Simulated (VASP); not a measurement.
# Li3TaB4 (Im-3m) in VASP: notebook, part 2 of 2

VASP 6.6.1.

### 3 Relaxation of cell and atoms, PBE (species swapped into the Tl3VS4 type (I-43m, No. 217))

INCAR reads:

```
ALGO = Fast
EDIFF = 1E-7
EDIFFG = -0.01
ENCUT = 600
GGA = PE
IBRION = 2
ISIF = 3
ISMEAR = 0
LASPH = T
LCHARG = F
LREAL = F
LWAVE = F
NELM = 60
NSW = 100
PREC = Accurate
SIGMA = 0.1
```

KPOINTS reads:

```
k-points
0
Gamma
  10 10 10
```

POSCAR reads:

```
Li3TaB4
1.0
   -2.6831788768      2.6831788768      2.6831788768
    2.6831788768     -2.6831788768      2.6831788768
    2.6831788768      2.6831788768     -2.6831788768
Li Ta B
3 1 4
Direct
    0.0000000000      0.5000000000      0.5000000000
    0.5000000000      0.5000000000      0.0000000000
    0.5000000000      0.0000000000      0.5000000000
    0.0000000000      0.0000000000      0.0000000000
    0.0000000000      0.0000000000      0.5000000000
    0.5000000000      0.0000000000      0.0000000000
    0.0000000000      0.5000000000      0.0000000000
    0.5000000000      0.5000000000      0.5000000000
```

Potentials or basis: VASP PAW PBE potentials, release 64 (Li_sv, Ta_pv, B).

Launch:

```bash
cat potpaw_PBE.64/Li_sv/POTCAR potpaw_PBE.64/Ta_pv/POTCAR potpaw_PBE.64/B/POTCAR > POTCAR
mpirun -np 1 vasp_std > vasp.out
```

Run time: 5 min. Hardware: 1 thread of Intel Xeon 6975P-C (Granite Rapids), shared host; peak memory 0.31 GiB.

It converged, with:

| Item | Value |
| --- | --- |
| Free energy | -41.3023 eV |
| Relaxed volume | 9.70 Å³/atom |
| Relaxed cell | a = 4.654 Å, b = 4.654 Å, c = 4.654 Å, α = 109.47°, β = 109.47°, γ = 109.47° |
| Space group after relaxing (to 0.05 Å) | Im-3m (No. 229) |
| Energy gained by relaxing | 0.0 meV/atom |
| Ionic steps | 2 |
| Pressure after relaxing | -0.1 GPa |
| Band gap on the k mesh | none (metal or under the smearing width) |

The path:
| step | energy change (eV) | largest force (eV/Å) | pressure (GPa) | volume (Å³) |
| --- | --- | --- | --- | --- |
| 1 | 0.0000 | 0.0000 | 0.47 | 77.27 |
| 2 | -0.0004 | 0.0000 | -0.08 | 77.58 |

Final structure:
```cif
data_structure
_symmetry_space_group_name_H-M 'P 1'
_symmetry_Int_Tables_number 1
_cell_length_a 4.6537
_cell_length_b 4.6537
_cell_length_c 4.6537
_cell_angle_alpha 109.471
_cell_angle_beta 109.471
_cell_angle_gamma 109.471
_cell_volume 77.58
loop_
_atom_site_label
_atom_site_type_symbol
_atom_site_fract_x
_atom_site_fract_y
_atom_site_fract_z
_atom_site_occupancy
Li1 Li 0.00000 0.50000 0.50000 1
Li2 Li 0.50000 0.50000 0.00000 1
Li3 Li 0.50000 0.00000 0.50000 1
Ta1 Ta 0.00000 0.00000 0.00000 1
B1 B 0.00000 0.00000 0.50000 1
B2 B 0.50000 0.00000 0.00000 1
B3 B 0.00000 0.50000 0.00000 1
B4 B 0.50000 0.50000 0.50000 1
```

Levels at points of the mesh, in eV from the Fermi level:
```tsv
k point	band 12	band 13	band 14	band 15	band 16	band 17	band 18	band 19	band 20	band 21
(0.00, 0.00, 0.00)	-3.38	-3.38	-2.56	-2.56	-2.56	0.16	0.16	3.38	3.38	3.38
(0.50, 0.00, 0.00)	-2.91	-2.66	-2.66	-2.02	-0.33	0.89	1.54	1.82	2.58	3.08
(0.50, 0.50, 0.50)	-5.21	-3.36	-3.36	-3.36	-0.57	3.01	3.01	3.01	3.80	3.85
```

Caveat: the cutoff is under 1.25 times the usual one of these potentials, so pressure, stress and relaxed cells hold a basis-set (Pulay) error. Spin-orbit coupling is left out, which matters for the levels of Ta.

### 4 Single point, PBE (species swapped into the Tl3VS4 type (I-43m, No. 217))

INCAR reads:

```
ALGO = Normal ; EDIFF = 1E-6
ENCUT = 520 ; GGA = PE
ISIF = 2 ; ISMEAR = 0
LASPH = True ; LCHARG = True
LELF = True ; LREAL = False
LVHAR = True ; LWAVE = False
NBANDS = 26 ; NELM = 60
PREC = Accurate ; SIGMA = 0.1
```

KPOINTS reads:

```
k-points
0
Gamma
  4 4 4
```

POSCAR reads:

```
Li3TaB4
1.0
   -2.6831788768      2.6831788768      2.6831788768
    2.6831788768     -2.6831788768      2.6831788768
    2.6831788768      2.6831788768     -2.6831788768
Li Ta B
3 1 4
Direct
    0.0000000000      0.5000000000      0.5000000000
    0.5000000000      0.5000000000      0.0000000000
    0.5000000000      0.0000000000      0.5000000000
    0.0000000000      0.0000000000      0.0000000000
    0.0000000000      0.0000000000      0.4999736104
    0.4999736104      0.0000000000      0.0000000000
    0.0000000000      0.4999736104      0.0000000000
    0.5000263896      0.5000263896      0.5000263896
```

Launch:

```bash
cat potpaw_PBE.64/Li_sv/POTCAR potpaw_PBE.64/Ta_pv/POTCAR potpaw_PBE.64/B/POTCAR > POTCAR
mpirun -np 1 vasp_std > vasp.out
```

Run time: 13 s. Hardware: 1 thread of Intel Xeon 6975P-C (Granite Rapids), shared host; peak memory 0.2 GiB.

The run converged. Its results:

```yaml
Free_energy: -41.2332 eV
Band_gap_on_the_k_mesh: none (metal or under the smearing width)
```

Levels at points of the mesh, in eV from the Fermi level:
```csv
k point,band 12,band 13,band 14,band 15,band 16,band 17,band 18,band 19,band 20,band 21
"(0.00, 0.00, 0.00)",-3.34,-3.34,-2.53,-2.53,-2.53,0.18,0.18,3.43,3.43,3.43
"(0.50, 0.00, 0.00)",-2.87,-2.65,-2.64,-2.00,-0.29,0.94,1.59,1.87,2.63,3.12
"(0.50, 0.50, 0.50)",-5.18,-3.34,-3.34,-3.34,-0.51,3.06,3.06,3.06,3.81,3.81
```

Caveat: the k mesh is coarse (spacing up to 0.41 Å⁻¹), so the values aren't converged; the cutoff is under 1.25 times the usual one of these potentials, so pressure, stress and relaxed cells hold a basis-set (Pulay) error.

### 5 Relaxation of cell and atoms, PBE (species swapped into the Tl3VS4 type (I-43m, No. 217))

INCAR reads:

```
SYSTEM = Li3TaB4
PREC = Accurate
ENCUT = 600
EDIFF = 1E-6
ISMEAR = 0
SIGMA = 0.1
LREAL = .False.
LASPH = .True.
NELM = 80
ALGO = Normal
ISIF = 3
LWAVE = .False.
LCHARG = .False.
GGA = PE
IBRION = 2
NSW = 90
EDIFFG = -0.04
```

KPOINTS reads:

```
Automatic mesh
0
Gamma
  4 4 4
  0 0 0
```

POSCAR reads:

```
Li3TaB4
1.0
   -2.7868194300      2.7868194300      2.7868194300
    2.7868194300     -2.7868194300      2.7868194300
    2.7868194300      2.7868194300     -2.7868194300
Li Ta B
3 1 4
Direct
    0.0000000000      0.5000000000      0.5000000000
    0.5000000000      0.5000000000      0.0000000000
    0.5000000000      0.0000000000      0.5000000000
    0.0000000000      0.0000000000      0.0000000000
    0.0000000000      0.0000000000      0.3282131300
    0.3282131300      0.0000000000      0.0000000000
    0.0000000000      0.3282131300      0.0000000000
    0.6717868700      0.6717868700      0.6717868700
```

Launch:

```bash
cat potpaw_PBE.64/Li_sv/POTCAR potpaw_PBE.64/Ta_pv/POTCAR potpaw_PBE.64/B/POTCAR > POTCAR
mpirun -np 1 vasp_std > vasp.out
```

It took 3.5 min on 1 thread of Intel Xeon 6975P-C (Granite Rapids), shared host; peak memory 0.26 GiB.

The run converged. Its results:

```
Free energy                            : -41.2484 eV
Relaxed volume                         : 9.64 Å³/atom
Relaxed cell                           : a = 4.645 Å, b = 4.645 Å, c = 4.645 Å, α = 109.47°, β = 109.47°, γ = 109.47°
Space group after relaxing (to 0.05 Å) : Im-3m (No. 229)
Energy gained by relaxing              : 2750.4 meV/atom
Ionic steps                            : 17
Pressure after relaxing                : 0.2 GPa
Band gap on the k mesh                 : none (metal or under the smearing width)
```

The path:
| step | energy change (eV) | largest force (eV/Å) | pressure (GPa) | volume (Å³) |
| --- | --- | --- | --- | --- |
| 1 | 0.0000 | 18.8017 | 73.92 | 86.57 |
| 2 | -11.0335 | 0.3549 | -20.91 | 165.42 |
| 3 | -17.6163 | 0.2884 | -18.24 | 119.03 |
| 4 | -17.8701 | 0.6584 | -16.28 | 116.09 |
| 5 | -18.0361 | 1.8552 | -10.35 | 109.74 |
| 6 | -18.0557 | 1.5574 | -11.78 | 111.04 |
| 7 | -19.4509 | 1.8160 | -9.88 | 98.62 |
| 8 | -21.0034 | 1.7488 | 26.61 | 66.99 |
| 9 | -21.1926 | 2.3373 | 5.56 | 77.41 |
| 10 | -21.2764 | 2.2598 | 12.05 | 73.33 |
| 11 | -21.8141 | 0.2691 | 11.29 | 71.79 |
| 12 | -21.8145 | 0.2085 | 11.37 | 71.74 |
| 13 | -21.9894 | 0.2174 | 1.97 | 76.15 |
| 14 | -21.9953 | 0.2167 | 0.05 | 77.23 |
| 15 | -21.9953 | 0.2168 | 0.24 | 77.11 |
| 16 | -22.0002 | 0.1322 | 0.21 | 77.12 |
| 17 | -22.0031 | 0.0014 | 0.17 | 77.13 |

Final structure:
```cif
data_structure
_symmetry_space_group_name_H-M 'P 1'
_symmetry_Int_Tables_number 1
_cell_length_a 4.6445
_cell_length_b 4.6445
_cell_length_c 4.6445
_cell_angle_alpha 109.471
_cell_angle_beta 109.471
_cell_angle_gamma 109.471
_cell_volume 77.13
loop_
_atom_site_label
_atom_site_type_symbol
_atom_site_fract_x
_atom_site_fract_y
_atom_site_fract_z
_atom_site_occupancy
Li1 Li 0.00000 0.50000 0.50000 1
Li2 Li 0.50000 0.50000 0.00000 1
Li3 Li 0.50000 0.00000 0.50000 1
Ta1 Ta 0.00000 0.00000 0.00000 1
B1 B 0.00000 0.00000 0.50003 1
B2 B 0.50003 0.00000 0.00000 1
B3 B 0.00000 0.50003 0.00000 1
B4 B 0.49998 0.49998 0.49998 1
```

Levels at points of the mesh, in eV from the Fermi level:
```
           k point  band 13  band 14  band 15  band 16  band 17  band 18  band 19  band 20
(0.00, 0.00, 0.00)    -3.35    -2.53    -2.53    -2.53     0.18     0.18     3.44     3.44
(0.50, 0.00, 0.00)    -2.65    -2.64    -2.00    -0.29     0.94     1.59     1.87     2.64
(0.50, 0.50, 0.50)    -3.35    -3.35    -3.35    -0.49     3.07     3.07     3.07     3.81
```

Caveat: the k mesh is coarse (spacing up to 0.40 Å⁻¹), so the values aren't converged; the cutoff is under 1.25 times the usual one of these potentials, so pressure, stress and relaxed cells hold a basis-set (Pulay) error.

### 6 The runs side by side

```tsv
task	cell	k mesh	cutoff (eV)	mesh quality	gap on the mesh (eV)	pressure (GPa)	relaxed volume (Å³/atom)
single point	species swapped into the Tl3VS4 type (I-43m, No. 217)	10 × 10 × 10	520	not flagged	none	-	-
relaxation of cell and atoms	relaxed from: species swapped into the Tl3VS4 type (I-43m, No. 217)	10 × 10 × 10	600	not flagged	none	-0.1	9.70
single point	species swapped into the Tl3VS4 type (I-43m, No. 217)	4 × 4 × 4	520	coarse	none	-	-
relaxation of cell and atoms	relaxed from: species swapped into the Tl3VS4 type (I-43m, No. 217)	4 × 4 × 4	600	coarse	none	0.2	9.64
```

Alike in all rows: level PBE; potentials or basis VASP PAW PBE potentials, release 64 (Li_sv, Ta_pv, B); no spin polarisation; smearing gaussian 0.1 eV.

Caveats: some runs use coarse meshes; the cutoff is under 1.25 times the usual one of these potentials, so pressure, stress and relaxed cells hold a basis-set (Pulay) error.

Absolute energies hang on the potentials; compare differences alone.
